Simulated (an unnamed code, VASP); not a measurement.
# PbO: VASP beside the unnamed code

One calculation is typed for both programs; each brings its own data sets and cutoff. How far apart do they land? The cell is generated by rule, not measured, and may not be a known phase. The cell is taken from a series of runs on this material, whose earlier steps may have relaxed or scaled it; both programs get it as it stands.

Method: plane waves, with VASP 6.6.1 beside it; zone-centre phonons at LDA, in the unnamed code.

The structure was built from a prototype and need not be the compound's stable phase.

**1. Set-up**

It takes space group Pmma (No. 51, orthorhombic). Conventional cell: a = 4.256 Å, b = 3.057 Å, c = 4.997 Å, α = 90.00°, β = 90.00°, γ = 90.00°. Nearest to Pb lie 6 O at 2.46 to 2.64 Å. Nearest to O lie 6 Pb at 2.46 to 2.64 Å. Farther neighbours and most contacts between anions are not listed.

**2. The unnamed code: zone-centre phonons, LDA**

The unnamed code runs on its default PAW (the set named soft_2) files.

Second derivatives magnify differences that forces hide, and they need a tight electronic threshold.

input.yaml reads:

```yaml
crystal:
  lattice:
    - [4.2556559828, 0.0, 0.0]
    - [0.0, 3.0571697642, 0.0]
    - [0.0, 0.0, 4.9967108444]
  atoms:
    - { symbol: Pb, position: [0.25, 0.0, 0.2727927826] }
    - { symbol: Pb, position: [0.75, 0.0, 0.7272072174] }
    - { symbol: O, position: [0.25, 0.5, 0.6579889628] }
    - { symbol: O, position: [0.75, 0.5, 0.3420110372] }
kpoints:
  mp_grid: { grid: [10, 14, 8] }
hamiltonian:
  xc: lda
scf:
  occupations: { method: fixed }
output:
  eigenvalues: true
phonons:
  method: dfpt
```

Started as:

```sh
dft run input.yaml --threads 4 --pin off --max-ram 7168MiB --backend cpu --events-out ev --progress --plain --runs-dir out
```

Numbers of over 12 decimals in the logs are rounded to 6 here.

Log:

```text
zone centre: on kpoints.mp_grid the ground state, and the responses unless they are solved on pairs of k-points, stand on 240 of the mesh's 1120 k-points, reduced under 4 symmetry operations, with k and −k counted as one. Each operation leaves every solved displacement unchanged or reverses it
Engine: dft, aarch64-unknown-linux-gnu
Pseudopotentials: kind: paw
Pseudopotential: Pb, paw, valence charge 14, recommended cutoff 420 eV (normal), Pb.paw
Pseudopotential: O, paw, valence charge 6, recommended cutoff 420 eV (normal), O.paw
Functional definition: SPW92
  exchange = slater_x
  correlation = pw_c
Crystal: 4 atoms, lattice volume = 65.009 Å³
Basis set: ecut = 420 eV, 1265 PW (Γ), exchange–correlation on 60×48×72 points (8 copies of the dense FFT grid, shifted against one another)
Bands: 24, of which v1, the nominal top of the filled ones, is band 20 counted from 1 (19 counted from 0)
Symmetry: 8 space group operations
k-points: 240 of 1120 (irreducible under 4 space group operations, time reversal used)
Non-local potential: Pb, projectors of the file, l = 0: 2, l = 1: 2, l = 2: 2, l = 3: 2
Non-local potential: O, projectors of the file, l = 0: 2, l = 1: 2, l = 2: 1
PAW form: soft (Blöchl's): semilocal exchange-correlation on the pseudo side does not see the compensation charge
PAW frozen core: Pb, regenerated for the run's functional, and the local potential with it (the file was generated under x = pbe(κ = 0.804, μ = 0.219515), c = pbe(β = 0.066725))
PAW frozen core: O, regenerated for the run's functional, and the local potential with it (the file was generated under x = pbe(κ = 0.804, μ = 0.219515), c = pbe(β = 0.066725))
PAW one-centre angular grid: Pb, 590 points (default); XC on 64 Gauss nodes
PAW one-centre angular grid: O, 110 points (default); XC on 64 Gauss nodes
Initial density: superposition of atomic densities (neutral atoms: chi_scale 0, normalization atom), corrected by the library's trained network
Initial wavefunctions: pseudopotential atomic-orbital guess
Functional: x = slater, c = lda
SCF iter   1: F=—  HF=-24312.929569 eV  |F-HF|=—  |Δ(HF+E_count)|=         —  Δρ=1.66e-2  dr2=1.80e-1  ethr=1.77e-3  ⟨swp⟩=5.0  Hψ=22444  notcnv=0  defer=437
preconditioner: auto → none  [insulator: Δε(μ)=0.057 eV  Ē_g=15.035 eV  n_scr=16 (ndim 8)  ℏωp=29.1 eV  f_vac=0.000  ε∞_Penn≈4.8]
SCF iter   2: F=—  HF=-24312.946195 eV  |F-HF|=—  |Δ(HF+E_count)|=   1.66e-2  Δρ=2.00e-2  dr2=2.69e-1  ethr=4.49e-4  ⟨swp⟩=2.5  Hψ=12642  notcnv=0  defer=445
SCF iter   3: F=—  HF=-24312.892523 eV  |F-HF|=—  |Δ(HF+E_count)|=   5.37e-2  Δρ=2.85e-3  dr2=3.47e-3  ethr=4.49e-4  ⟨swp⟩=2.0  Hψ=7690  notcnv=0  defer=453
SCF iter   4: F=—  HF=-24312.891692 eV  |F-HF|=—  |Δ(HF+E_count)|=   8.31e-4  Δρ=5.13e-4  dr2=1.11e-4  ethr=8.67e-6  ⟨swp⟩=3.8  Hψ=13122  notcnv=0  defer=480
SCF iter   5: F=—  HF=-24312.891664 eV  |F-HF|=—  |Δ(HF+E_count)|=   2.74e-5  Δρ=2.08e-4  dr2=1.14e-5  ethr=2.77e-7  ⟨swp⟩=3.0  Hψ=11280  notcnv=0  defer=472
SCF iter   6: F=—  HF=-24312.891663 eV  |F-HF|=—  |Δ(HF+E_count)|=   1.32e-6  Δρ=3.57e-5  dr2=1.38e-6  ethr=2.84e-8  ⟨swp⟩=2.0  Hψ=10420  notcnv=0  defer=386
SCF iter   7: F=—  HF=-24312.891662 eV  |F-HF|=—  |Δ(HF+E_count)|=   7.14e-7  Δρ=9.58e-6  dr2=2.80e-8  ethr=3.46e-9  ⟨swp⟩=2.9  Hψ=10563  notcnv=0  defer=342
SCF iter   8: F=—  HF=-24312.891662 eV  |F-HF|=—  |Δ(HF+E_count)|=   2.47e-9  Δρ=1.10e-6  dr2=3.60e-10  ethr=7.00e-11  ⟨swp⟩=2.6  Hψ=9750  notcnv=0  defer=342
SCF iter   9: F=-24312.891662 eV  HF=-24312.891662 eV  |F-HF|=1.46e-11  |Δ(HF+E_count)|=  1.09e-11  Δρ=8.93e-8  dr2=2.59e-12  ethr=1.00e-12  ⟨swp⟩=9.7  Hψ=37278  notcnv=0
SCF 1 converged in 9 iterations: F = -24312.891662 eV  dr2 = 2.59e-12
  greatest PAW one-centre occupation: 0.983 electrons in one spin orbital (limit 2), on the Pb atom at site 1 (counted from 0), in its partial waves of l = 2
DFPT response loops at Γ: preconditioner auto → none (the input reference at scf.mixing.eps_inf says where Resta's filter doesn't serve); β = 0.50; Broyden in place of MSR1
SCF converged after 9 iterations
Free energy (F): -24312.891662 eV
Harris-Foulkes:  -24312.891662 eV  (|F-HF|=1.46e-11)
Internal energy: -24312.891662 eV  (E = F + TS)
E sigma→0 (E₀):  -24312.891662 eV
Fermi energy:    11.056314 eV
--- Per-component energies (eV) ---
  E_band       = -9.545644
  E_kinetic    = 924.150107
  E_local      = -2458.436986  (includes V_loc(G=0)·N_el)
  E_nonlocal   = 808.949202
  E_hartree    = 955.799296
  E_xc         = -585.299890
  E_vxc        = -455.905973  (∫ρ·V_xc dr)
  E_paw        = -20495.052210  (= ΣΔE_a)
  E_vpaw       = -739.905491  (= ΣTr[D̂ρ^β])
  E_aug_tail   = 0.004891  (compensation charges beyond the density's cutoff)
  E_ewald      = -3463.044488
  E_core_change = 0.038416  (= ΣΔE_core)
  E_smearing   = -0.000000  (= −TS)
  E_closure    = -0.000000  (closes the sum)
  Σ components = -24312.891662   (vs F -24312.891662, Δ=0.00e0)
--- Band table (eV; the first three rows and the last of 240) ---
  k-point 0: bands = [... 16 lower, 8.8771, 8.9840, 9.8260, 9.9720, 13.8414, 15.3058, 18.9284, 18.9779]
  k-point 1: bands = [... 16 lower, 8.8955, 8.9285, 9.8260, 10.0889, 13.7269, 15.3551, 18.2403, 18.6419]
  k-point 2: bands = [... 16 lower, 8.7864, 8.9408, 9.8246, 10.3673, 13.4953, 15.4894, 16.8857, 18.0518]
  k-point 239: bands = [... 16 lower, 7.0351, 7.0351, 9.9268, 9.9268, 14.2002, 14.2002, 15.2231, 15.2231]
--- Phonons (Γ-DFPT): 6 representative perturbations + reference, on 240 of 1120 k-points (Σ response iterations 19) ---
  k mesh reduced under 4 symmetry operations, with k and −k counted as one. Each operation leaves every solved displacement unchanged or reverses it
  ASR residual: 7.864e-5 → 0.000e0 eV/Å²; symmetrization residual: 4.892e-6 eV/Å²
  ASR residual per site (eV/Å²): 7.86e-5 7.86e-5 3.23e-5 3.23e-5
  Γ frequencies (cm⁻¹): -166.84 -153.59 -147.88 -46.12 0.00 0.00 0.00 82.48 128.41 252.01 286.13 335.80
  non-analytic LO–TO correction: not included (Born effective charges unavailable; polar crystals: no LO–TO splitting at Γ)
```

Elapsed: 55 s, on 4 threads of Arm Neoverse V2, shared host; peak memory 1.4 GiB.

In the SCF lines HF is the Harris–Foulkes energy and dr2 the Hartree energy of the density residual, in eV; the loop may stop once dr2 is under the threshold and the program's other checks hold. Hψ counts applications of the Hamiltonian.

**3. VASP: zone-centre phonons, LDA**

The same cell, functional (in two slightly different forms) and mesh now go to VASP, with its own data sets and cutoff.

Lines of VASP's logs that name or quote its potential files are left out.

INCAR reads:

```
SYSTEM = PbO
PREC = Accurate
ENCUT = 600
EDIFF = 1E-08
NELM = 120
ISMEAR = 0
SIGMA = 0.01
LREAL = .FALSE.
ALGO = Normal
GGA = CA
NBANDS = 26
LORBIT = 11
LWAVE = .FALSE.
LCHARG = .FALSE.
ISIF = 2
IBRION = 8
LASPH = .TRUE.
GGA_COMPAT = .FALSE.
KPAR = 2
```

POSCAR reads:

```
PbO
1.0
    4.2556559828      0.0000000000      0.0000000000
    0.0000000000      3.0571697642      0.0000000000
    0.0000000000      0.0000000000      4.9967108444
Pb O
2 2
Direct
    0.2500000000      0.0000000000      0.2727927826
    0.7500000000      0.0000000000      0.7272072174
    0.2500000000      0.5000000000      0.6579889628
    0.7500000000      0.5000000000      0.3420110372
```

KPOINTS reads:

```
Automatic mesh
0
Gamma
10 14 8
0 0 0
```

PAW data sets: Pb_d and O (LDA family, release 64).

Started as:

```sh
mpirun -np 2 vasp_std
```

Log:

```text
[banner, memory and clock lines left out]
running    2 mpi-ranks, on    1 nodes
 distrk:  each k-point on    1 cores,    2 groups
 distr:  one band on    1 cores,    1 groups

 POSCAR found type information on POSCAR PbO
 POSCAR found :  2 types and       4 ions
 LDA part: xc-table for (Slater(with rela. corr.)+CA(PZ))
 , standard interpolation
 POSCAR, INCAR and KPOINTS ok, starting setup
 FFT: planning ... GRIDC
 FFT: planning ... GRID_SOFT
 FFT: planning ... GRID
 WAVECAR not read
 entering main loop
       N       E                     dE             d eps       ncg     rms          rms(c)
DAV:   1     0.498809333811E+03    0.49881E+03   -0.22418E+04 12496   0.215E+03
DAV:   2     0.382920041973E+02   -0.46052E+03   -0.44731E+03 12976   0.517E+02
DAV:   3    -0.241356719087E+02   -0.62428E+02   -0.60513E+02 15872   0.203E+02
DAV:   4    -0.268909261539E+02   -0.27553E+01   -0.27443E+01 14928   0.435E+01
DAV:   5    -0.269635385301E+02   -0.72612E-01   -0.72585E-01 15052   0.743E+00    0.115E+01
DAV:   6    -0.232619148277E+02    0.37016E+01   -0.28007E+01 19238   0.404E+01    0.648E+00
DAV:   7    -0.227909639373E+02    0.47095E+00   -0.37178E+00 17248   0.148E+01    0.221E+00
DAV:   8    -0.227391150590E+02    0.51849E-01   -0.75531E-01 13988   0.604E+00    0.100E+00
DAV:   9    -0.227277632122E+02    0.11352E-01   -0.53027E-02 16668   0.154E+00    0.236E-01
DAV:  10    -0.227277732559E+02   -0.10044E-04   -0.57742E-03 17440   0.755E-01    0.108E-01
DAV:  11    -0.227276131561E+02    0.16010E-03   -0.80109E-04 15516   0.236E-01    0.224E-02
DAV:  12    -0.227276117373E+02    0.14188E-05   -0.25823E-05 16520   0.427E-02    0.526E-03
DAV:  13    -0.227276111622E+02    0.57512E-06   -0.63596E-06 19770   0.254E-02    0.345E-03
DAV:  14    -0.227276110365E+02    0.12572E-06   -0.10954E-06 19240   0.911E-03    0.546E-04
DAV:  15    -0.227276110408E+02   -0.43856E-08   -0.12235E-07 17462   0.319E-03    0.310E-04
DAV:  16    -0.227276110385E+02    0.23010E-08   -0.13878E-08  6586   0.185E-03
   1 F= -.22727611E+02 E0= -.22727611E+02  d E =-.209268E-20
 Linear response reoptimize wavefunctions to high precision
DAV:   1    -0.227276110389E+02   -0.40927E-09   -0.44440E-09  8292   0.694E-04
DAV:   2    -0.227276110391E+02   -0.12005E-09   -0.11463E-09  6512   0.362E-04
DAV:   3    -0.227276110391E+02   -0.45475E-11   -0.42010E-10  6492   0.208E-04
 Linear response DOF=           6
 Linear response progress:
  Degree of freedom:   1/  6
       N       E                     dE             d eps       ncg     rms          rms(c)
RMM:   1    -0.338966014091E+00   -0.33897E+00   -0.11613E-01 24559   0.518E+00
RMM:   2    -0.341349524459E+00   -0.23835E-02   -0.20925E-02 27126   0.116E+00    0.468E-02
RMM:   3    -0.341335831313E+00    0.13693E-04   -0.24354E-03 29522   0.391E-01    0.258E-02
RMM:   4    -0.340955033836E+00    0.38080E-03   -0.15466E-04 29219   0.139E-01    0.696E-03
RMM:   5    -0.341004262563E+00   -0.49229E-04    0.11644E-05 30022   0.518E-02    0.482E-03
RMM:   6    -0.341007351699E+00   -0.30891E-05   -0.14210E-05 30059   0.218E-02    0.124E-03
RMM:   7    -0.341006543023E+00    0.80868E-06    0.16979E-06 29877   0.751E-03    0.764E-04
RMM:   8    -0.341008608383E+00   -0.20654E-05   -0.48794E-06 29908   0.313E-03    0.277E-04
RMM:   9    -0.341009269668E+00   -0.66129E-06    0.18911E-06 30065   0.142E-03    0.882E-05
RMM:  10    -0.341010136954E+00   -0.86729E-06   -0.31244E-07 30525   0.748E-04    0.206E-05
RMM:  11    -0.341010134706E+00    0.22480E-08   -0.10541E-07 30906   0.435E-04    0.592E-06
RMM:  12    -0.341010172346E+00   -0.37640E-07   -0.23758E-07 31335   0.254E-04    0.302E-06
RMM:  13    -0.341010169854E+00    0.24924E-08   -0.13843E-07 31652   0.158E-04    0.166E-06
RMM:  14    -0.341010172151E+00   -0.22979E-08   -0.10741E-07 31930   0.110E-04    0.618E-07
RMM:  15    -0.341010173991E+00   -0.18391E-08   -0.53337E-08 32069   0.835E-05    0.238E-07
 first order change of Fermi-energy  -0.48519E-05
 force on displaced ion       1 direction 1 :  -2.327   0.000  -0.000
 Linear response progress:
  Degree of freedom:   2/  6
       N       E                     dE             d eps       ncg     rms          rms(c)
RMM:   1    -0.314836337085E+00   -0.31484E+00   -0.12176E-01 25538   0.496E+00
RMM:   2    -0.317806220002E+00   -0.29699E-02   -0.19442E-02 27714   0.111E+00    0.495E-02
RMM:   3    -0.317646647678E+00    0.15957E-03   -0.20310E-03 31356   0.349E-01    0.274E-02
RMM:   4    -0.317169217545E+00    0.47743E-03   -0.22539E-04 30232   0.121E-01    0.520E-03
RMM:   5    -0.317192177219E+00   -0.22960E-04   -0.30171E-05 31145   0.415E-02    0.345E-03
RMM:   6    -0.317187082248E+00    0.50950E-05   -0.69489E-06 31286   0.184E-02    0.934E-04
RMM:   7    -0.317192193063E+00   -0.51108E-05   -0.12707E-06 31211   0.665E-03    0.599E-04
RMM:   8    -0.317193871287E+00   -0.16782E-05   -0.23356E-07 30917   0.252E-03    0.136E-04
RMM:   9    -0.317193777811E+00    0.93476E-07   -0.87822E-08 31340   0.110E-03    0.444E-05
RMM:  10    -0.317193655532E+00    0.12228E-06   -0.63847E-08 31653   0.558E-04    0.226E-05
RMM:  11    -0.317193665873E+00   -0.10341E-07   -0.35687E-08 32068   0.318E-04    0.905E-06
RMM:  12    -0.317193628929E+00    0.36944E-07   -0.24494E-08 32638   0.196E-04    0.245E-06
[...]
Degree of freedom:   3/  6
       N       E                     dE             d eps       ncg     rms          rms(c)
RMM:   1    -0.346797213465E+00   -0.34680E+00   -0.11075E-01 17589   0.523E+00
RMM:   2    -0.349409801372E+00   -0.26126E-02   -0.22668E-02 19544   0.117E+00    0.680E-02
RMM:   3    -0.349225418949E+00    0.18438E-03   -0.26018E-03 21167   0.414E-01    0.433E-02
RMM:   4    -0.349009072490E+00    0.21635E-03   -0.30766E-04 21581   0.156E-01    0.239E-02
RMM:   5    -0.348858324150E+00    0.15075E-03   -0.49984E-05 21531   0.695E-02    0.799E-03
RMM:   6    -0.348862774761E+00   -0.44506E-05   -0.16536E-05 21516   0.285E-02    0.347E-03
RMM:   7    -0.348872778406E+00   -0.10004E-04   -0.65631E-06 21591   0.112E-02    0.148E-03
RMM:   8    -0.348877178390E+00   -0.44000E-05   -0.64790E-06 21755   0.442E-03    0.795E-04
RMM:   9    -0.348881814135E+00   -0.46357E-05   -0.18260E-06 19107   0.236E-03    0.137E-04
RMM:  10    -0.348883008452E+00   -0.11943E-05   -0.10564E-06 22087   0.115E-03    0.586E-05
RMM:  11    -0.348883522300E+00   -0.51385E-06   -0.20761E-06 20981   0.573E-04    0.294E-05
RMM:  12    -0.348883495302E+00    0.26998E-07   -0.10892E-06 19970   0.343E-04    0.107E-05
RMM:  13    -0.348883526681E+00   -0.31380E-07   -0.45164E-07 22715   0.207E-04    0.370E-06
RMM:  14    -0.348883554543E+00   -0.27862E-07   -0.25818E-07 22785   0.124E-04    0.126E-06
RMM:  15    -0.348883530866E+00    0.23677E-07   -0.11239E-07 23485   0.907E-05    0.906E-07
RMM:  16    -0.348883542813E+00   -0.11947E-07   -0.13654E-07 20383   0.752E-05    0.682E-07
RMM:  17    -0.348883531484E+00    0.11329E-07   -0.79555E-08 21529   0.666E-05    0.209E-07
RMM:  18    -0.348883528297E+00    0.31877E-08   -0.45488E-08 20692   0.622E-05    0.722E-08
 first order change of Fermi-energy  -0.63641E+00
 force on displaced ion       1 direction 3 :   0.000   0.000  -8.162
 Linear response progress:
  Degree of freedom:   4/  6
       N       E                     dE             d eps       ncg     rms          rms(c)
RMM:   1    -0.372986234064E+00   -0.37299E+00    0.26801E-01 35427   0.296E+00
RMM:   2    -0.363948949727E+00    0.90373E-02   -0.17974E-02 26760   0.985E-01    0.934E-02
RMM:   3    -0.364870458283E+00   -0.92151E-03   -0.23803E-03 28716   0.312E-01    0.536E-02
RMM:   4    -0.365944034628E+00   -0.10736E-02   -0.44047E-04 27848   0.130E-01    0.114E-02
RMM:   5    -0.365925890653E+00    0.18144E-04   -0.45220E-05 30825   0.495E-02    0.365E-03
RMM:   6    -0.365926890957E+00   -0.10003E-05   -0.62694E-06 30609   0.157E-02    0.167E-03
RMM:   7    -0.365927238777E+00   -0.34782E-06   -0.10448E-06 31792   0.596E-03    0.937E-04
RMM:   8    -0.365929913814E+00   -0.26750E-05   -0.26586E-07 30970   0.252E-03    0.189E-04
RMM:   9    -0.365929812137E+00    0.10168E-06   -0.33870E-08 31651   0.942E-04    0.873E-05
RMM:  10    -0.365929933830E+00   -0.12169E-06    0.20211E-08 32003   0.359E-04    0.330E-05
RMM:  11    -0.365930005511E+00   -0.71681E-07   -0.20335E-08 32494   0.163E-04    0.895E-06
RMM:  12    -0.365930027585E+00   -0.22074E-07   -0.19794E-08 32279   0.824E-05    0.289E-06
RMM:  13    -0.365930003063E+00    0.24522E-07   -0.24073E-08 31768   0.520E-05    0.529E-07
RMM:  14    -0.365930005249E+00   -0.21859E-08   -0.31062E-08 25667   0.405E-05    0.220E-07
 first order change of Fermi-energy  -0.56679E-03
 force on displaced ion       3 direction 1 :  -2.616   0.000   0.003
 Linear response progress:
  Degree of freedom:   5/  6
       N       E                     dE             d eps       ncg     rms          rms(c)
RMM:   1    -0.358519702018E+00   -0.35852E+00    0.27970E-01 38185   0.300E+00
RMM:   2    -0.351199658164E+00    0.73200E-02   -0.15988E-02 27134   0.878E-01    0.963E-02
RMM:   3    -0.352304013952E+00   -0.11044E-02   -0.22665E-03 30327   0.287E-01    0.555E-02
RMM:   4    -0.353589830937E+00   -0.12858E-02   -0.42774E-04 27447   0.130E-01    0.117E-02
RMM:   5    -0.353456309857E+00    0.13352E-03   -0.51534E-05 31307   0.535E-02    0.394E-03
RMM:   6    -0.353458772936E+00   -0.24631E-05   -0.71253E-06 31504   0.178E-02    0.133E-03
RMM:   7    -0.353460693477E+00   -0.19205E-05   -0.11583E-06 33383   0.650E-03    0.866E-04
RMM:   8    -0.353463765016E+00   -0.30715E-05   -0.16883E-07 31805   0.242E-03    0.127E-04
RMM:   9    -0.353463015572E+00    0.74944E-06   -0.32654E-08 33379   0.102E-03    0.533E-05
RMM:  10    -0.353463042876E+00   -0.27304E-07   -0.12412E-08 32936   0.372E-04    0.286E-05
RMM:  11    -0.353463072299E+00   -0.29423E-07   -0.16660E-08 33256   0.168E-04    0.621E-06
RMM:  12    -0.353463139356E+00   -0.67057E-07   -0.70862E-09 32848   0.805E-05    0.299E-06
RMM:  13    -0.353463114768E+00    0.24588E-07   -0.15661E-08 32063   0.505E-05    0.633E-07
RMM:  14    -0.353463129705E+00   -0.14937E-07   -0.10350E-08 26940   0.378E-05    0.213E-07
RMM:  15    -0.353463126767E+00    0.29377E-08   -0.19212E-08 20740   0.332E-05    0.598E-08
 first order change of Fermi-energy   0.43129E+00
 force on displaced ion       3 direction 2 :   0.000   1.142  -0.000
 Linear response progress:
  Degree of freedom:   6/  6
       N       E                     dE             d eps       ncg     rms          rms(c)
RMM:   1    -0.372408326300E+00   -0.37241E+00    0.30031E-01 24966   0.307E+00
RMM:   2    -0.366084949441E+00    0.63234E-02   -0.13830E-02 18249   0.817E-01    0.929E-02
RMM:   3    -0.366927131778E+00   -0.84218E-03   -0.20137E-03 21039   0.315E-01    0.552E-02
RMM:   4    -0.367594538876E+00   -0.66741E-03   -0.46536E-04 21175   0.128E-01    0.316E-02
RMM:   5    -0.367939727314E+00   -0.34519E-03   -0.95190E-05 21882   0.633E-02    0.966E-03
RMM:   6    -0.367922197698E+00    0.17530E-04   -0.11123E-05 20519   0.234E-02    0.519E-03
RMM:   7    -0.367904342467E+00    0.17855E-04   -0.22421E-06 21028   0.127E-02    0.138E-03
RMM:   8    -0.367921306981E+00   -0.16965E-04   -0.53470E-07 19973   0.538E-03    0.643E-04
RMM:   9    -0.367915541790E+00    0.57652E-05    0.30393E-07 20659   0.221E-03    0.174E-04
RMM:  10    -0.367915098599E+00    0.44319E-06    0.48119E-08 22396   0.869E-04    0.559E-05
RMM:  11    -0.367915518026E+00   -0.41943E-06   -0.69752E-10 22252   0.335E-04    0.140E-05
RMM:  12    -0.367915507740E+00    0.10286E-07    0.11624E-08 22528   0.143E-04    0.512E-06
RMM:  13    -0.367915515539E+00   -0.77990E-08   -0.15497E-08 23190   0.737E-05    0.188E-06
 first order change of Fermi-energy   0.29198E+00
 force on displaced ion       3 direction 3 :   0.000   0.000  -4.198
 Linear response finished
```

(Part 1 of 2 ends here.)

[Lines on the potential files, build, host, timing and source positions are cut from VASP's logs without a mark.]

[Logs are printed without paths, hosts, clocks, repeated set-up lines and the standing remarks that a program may print on its own settings, such as how far it seeks lower states.]

[Hosts, paths, dates, database ids (printed as entryN), source tags and the programs' standing remarks are cut or masked in the printed files.]
